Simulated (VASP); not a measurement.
Computed with PBE GGA, VASP's PBE PAW potentials (set 64) (plane waves; VASP).

VASP input:

**KPOINTS**
```
Regular mesh
0
Gamma
  9 9 9
0 0 0
```

### POSCAR
```
MnS
2.480250
  0.0000000000   1.0000000000   1.0000000000
  1.0000000000   0.0000000000   1.0000000000
  1.0000000000   1.0000000000   0.0000000000
S Mn
1 1
Cartesian
  0.0287880000  -0.0205530000   0.0074030000
  0.9712120000   1.0205530000   0.9925970000
```

INCAR:
```
# general
SYSTEM   =  MnS
PREC     =  Accurate
ENCUT    =  300
LREAL    =  .False.
LASPH    =  .True.

# electronic loop
EDIFF    =  1E-6
NELM     =  100
ALGO     =  Normal
LMAXMIX  =  4

# smearing
ISMEAR   =  0
SIGMA    =  0.2

# functional
GGA      =  PE

# spin
ISPIN    =  2
MAGMOM   =  0.0 4.0

# ions
ISIF     =  2

# output
LWAVE    =  .False.
LCHARG   =  .False.
LORBIT   =  11
```

POTCAR, in this order: S Mn_pv (PBE.64 set). Program: vasp_std.

Output

**OSZICAR**
```
       N       E                     dE             d eps       ncg     rms          rms(c)
DAV:   1     0.101429626865E+03    0.10143E+03   -0.83375E+03 22443   0.955E+02
DAV:   2    -0.111785954566E+02   -0.11261E+03   -0.10794E+03 24238   0.280E+02
DAV:   3    -0.150835811358E+02   -0.39050E+01   -0.38808E+01 26290   0.586E+01
DAV:   4    -0.151236825042E+02   -0.40101E-01   -0.40086E-01 26578   0.599E+00
DAV:   5    -0.151243542607E+02   -0.67176E-03   -0.67173E-03 26974   0.762E-01    0.135E+01
DAV:   6    -0.141345018485E+02    0.98985E+00   -0.86978E+00 22921   0.393E+01    0.108E+01
DAV:   7    -0.139683480370E+02    0.16615E+00   -0.14817E+00 22206   0.193E+01    0.627E+00
DAV:   8    -0.139716949633E+02   -0.33469E-02   -0.50830E-02 26625   0.208E+00    0.364E+00
DAV:   9    -0.139642062004E+02    0.74888E-02   -0.17545E-02 26994   0.148E+00    0.600E-01
DAV:  10    -0.139673088873E+02   -0.31027E-02   -0.48675E-03 23888   0.757E-01    0.215E-01
DAV:  11    -0.139673058017E+02    0.30856E-05   -0.86527E-04 26491   0.268E-01    0.897E-02
DAV:  12    -0.139673538631E+02   -0.48061E-04   -0.17659E-04 23433   0.120E-01    0.584E-02
DAV:  13    -0.139673585771E+02   -0.47140E-05   -0.86577E-06 26261   0.305E-02    0.406E-02
DAV:  14    -0.139673639597E+02   -0.53826E-05   -0.33319E-06 23930   0.197E-02    0.109E-02
DAV:  15    -0.139673645695E+02   -0.60979E-06   -0.85793E-07 14142   0.807E-03
   1 F= -.13967365E+02 E0= -.13953422E+02  d E =-.278859E-01  mag=     4.1191
```

**OUTCAR**
```
------------------------ aborting loop because EDIFF is reached ----------------------------------------
  FORCE on cell =-STRESS in cart. coord.  units (eV):
  Direction    XX          YY          ZZ          XY          YZ          ZX
  --------------------------------------------------------------------------------------
  Total        1.3544443      1.0081894      0.6928704      0.0836234      0.0197472     -0.0291360
  in kB       71.1140429     52.9341995     36.3786203      4.3905804      1.0368128     -1.5297614
  external PRESSURE =      53.4756209 kB  Pullay stress =       0.0000000 kB
  volume of cell :       30.52
      direct lattice vectors                 reciprocal lattice vectors
     0.000000000  2.480250000  2.480250000    -0.201592581  0.201592581  0.201592581
     2.480250000  0.000000000  2.480250000     0.201592581 -0.201592581  0.201592581
     2.480250000  2.480250000  0.000000000     0.201592581  0.201592581 -0.201592581
 POSITION                                       TOTAL-FORCE (eV/Angst)
 -----------------------------------------------------------------------------------
      0.07140      2.42927      2.49861        -0.777059      0.520045     -0.178017
      2.40885      2.53123      2.46189         0.777059     -0.520045      0.178017
 -----------------------------------------------------------------------------------
    total drift:                                0.001329      0.001147      0.002155
  FREE ENERGIE OF THE ION-ELECTRON SYSTEM (eV)
  ---------------------------------------------------
  free  energy   TOTEN  =       -13.9673645695 eV

  energy  without entropy=      -13.9394786564  energy(sigma->0) =      -13.95342161

 total charge

# of ion       s       p       d       tot
------------------------------------------
    1        1.329   2.428   0.000   3.758
    2        0.249   6.215   5.028  11.492
--------------------------------------------------
tot          1.578   8.644   5.028  15.250

 magnetization (x)

# of ion       s       p       d       tot
------------------------------------------
    1        0.025   0.032   0.000   0.057
    2        0.052   0.044   3.706   3.802
--------------------------------------------------
tot          0.078   0.076   3.706   3.859
```
(Selected blocks of OUTCAR.)

File OUTCAR:
```
 val. band max:        8.3472443959   @ k =   0.2222   0.1111   0.3333

 cond. band min:       8.3501862777   @ k =  -0.1111  -0.2222   0.2222


 Fermi energy:         8.3473679389

 spin component 1

 k-point     1 :       0.0000    0.0000    0.0000
  band No.  band energies     occupation
      1     -42.0369      1.00000
      2     -42.0302      1.00000
      3     -42.0237      1.00000
      4      -7.3125      1.00000
      5       4.6937      1.00000
      6       4.7456      1.00000
      7       4.7844      1.00000
      8       4.9967      1.00000
      9       5.0907      1.00000
     10       6.5728      1.00000
     11       6.6626      1.00000
     12       6.7509      1.00000
     13      11.2609      0.00000
     14      17.0582      0.00000
     15      17.2774      0.00000

 k-point     2 :       0.1111    0.0000    0.0000
  band No.  band energies     occupation
      1     -42.0376      1.00000
      2     -42.0317      1.00000
      3     -42.0239      1.00000
      4      -7.1594      1.00000
      5       4.1104      1.00000
      6       4.3787      1.00000
      7       4.6586      1.00000
      8       5.0663      1.00000
      9       5.0976      1.00000
     10       6.1097      1.00000
     11       7.1459      1.00000
     12       7.2176      1.00000
     13      12.0129      0.00000
     14      16.2392      0.00000
     15      17.1187      0.00000

 k-point     3 :       0.0000    0.1111    0.0000
  band No.  band energies     occupation
      1     -42.0388      1.00000
      2     -42.0305      1.00000
      3     -42.0239      1.00000
      4      -7.1595      1.00000
      5       4.1890      1.00000
      6       4.3725      1.00000
      7       4.5110      1.00000
      8       5.0802      1.00000
      9       5.1031      1.00000
     10       6.2138      1.00000
     11       7.1244      1.00000
     12       7.1900      1.00000
     13      12.0300      0.00000
...
```

At this cut-off the stress carries a Pulay error, which pulls relaxed volumes low. The moments were started parallel, and other spin orders were not tried in this run.

The structure was generated: MnS was put into an ordered model structure, which need not be its known phase. The cell was not relaxed at this level, atoms are displaced from their ideal sites.
